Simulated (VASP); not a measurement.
OSZICAR of a VASP run on Be2C (antifluorite):

OSZICAR:
```
       N       E                     dE             d eps       ncg     rms          rms(c)
DAV:   1     0.855887500841E+01    0.85589E+01   -0.44429E+03   464   0.102E+03
DAV:   2    -0.180954050033E+02   -0.26654E+02   -0.25792E+02   752   0.143E+02
DAV:   3    -0.185591692288E+02   -0.46376E+00   -0.46376E+00   584   0.198E+01
DAV:   4    -0.185617283360E+02   -0.25591E-02   -0.25591E-02   736   0.137E+00
DAV:   5    -0.185617294146E+02   -0.10786E-05   -0.10786E-05   608   0.227E-02    0.534E+00
DAV:   6    -0.175217621825E+02    0.10400E+01   -0.41486E+00   496   0.115E+01    0.213E+00
DAV:   7    -0.174657084234E+02    0.56054E-01   -0.15265E-01   632   0.322E+00    0.124E+00
DAV:   8    -0.174564304911E+02    0.92779E-02   -0.10032E-02   464   0.155E+00    0.142E-01
DAV:   9    -0.174564710054E+02   -0.40514E-04   -0.58721E-05   768   0.764E-02    0.112E-01
DAV:  10    -0.174565146972E+02   -0.43692E-04   -0.13351E-04   496   0.103E-01    0.121E-02
DAV:  11    -0.174565108923E+02    0.38049E-05   -0.37397E-05   544   0.348E-02    0.285E-03
DAV:  12    -0.174565107503E+02    0.14199E-06   -0.12330E-06   544   0.100E-02    0.121E-03
DAV:  13    -0.174565107568E+02   -0.65267E-08   -0.66973E-08   384   0.230E-03
   1 F= -.17203326E+02 E0= -.17203326E+02  d E =-.172033E+02
       N       E                     dE             d eps       ncg     rms          rms(c)
DAV:   1    -0.174557688829E+02    0.74187E-03   -0.32863E-02   560   0.173E+00    0.196E-01
DAV:   2    -0.174547115583E+02    0.10573E-02   -0.42595E-03   480   0.422E-01    0.536E-02
DAV:   3    -0.174546775971E+02    0.33961E-04   -0.29096E-04   608   0.136E-01    0.162E-02
DAV:   4    -0.174546762869E+02    0.13102E-05   -0.89590E-06   512   0.243E-02    0.422E-03
DAV:   5    -0.174546766746E+02   -0.38770E-06   -0.19238E-06   584   0.924E-03    0.146E-03
DAV:   6    -0.174546766619E+02    0.12711E-07   -0.27831E-08   240   0.189E-03
   2 F= -.17204314E+02 E0= -.17204314E+02  d E =-.988459E-03
       N       E                     dE             d eps       ncg     rms          rms(c)
DAV:   1    -0.174553406751E+02   -0.66400E-03   -0.12676E-03   560   0.339E-01    0.386E-02
DAV:   2    -0.174552983791E+02    0.42296E-04   -0.16586E-04   480   0.832E-02    0.105E-02
DAV:   3    -0.174552960572E+02    0.23220E-05   -0.11218E-05   616   0.266E-02    0.318E-03
DAV:   4    -0.174552950681E+02    0.98912E-06   -0.34439E-07   464   0.477E-03    0.824E-04
DAV:   5    -0.174552949077E+02    0.16038E-06   -0.69817E-08   256   0.185E-03    0.253E-04
DAV:   6    -0.174552949063E+02    0.13461E-08   -0.51242E-09   232   0.893E-04
   3 F= -.17204378E+02 E0= -.17204378E+02  d E =-.105221E-02
```

Which electronic solver shows in the log?

It is blocked Davidson (ALGO = Normal, or the opening steps of other solvers). The INCAR had ALGO = Normal.

Can the final energy be trusted as converged?

Self-consistency was reached. It stopped with EDIFF = 1E-7, NELM = 100, NSW = 40 and EDIFFG = -0.01 after 3 ionic steps (PBE GGA, plane waves, VASP's PBE PAW potentials (set 64)).

The compound is Be2C in the antifluorite structure. This run relaxes it under an external pressure of 2 GPa. Symmetry was kept, so distortions that lower it aren't found.
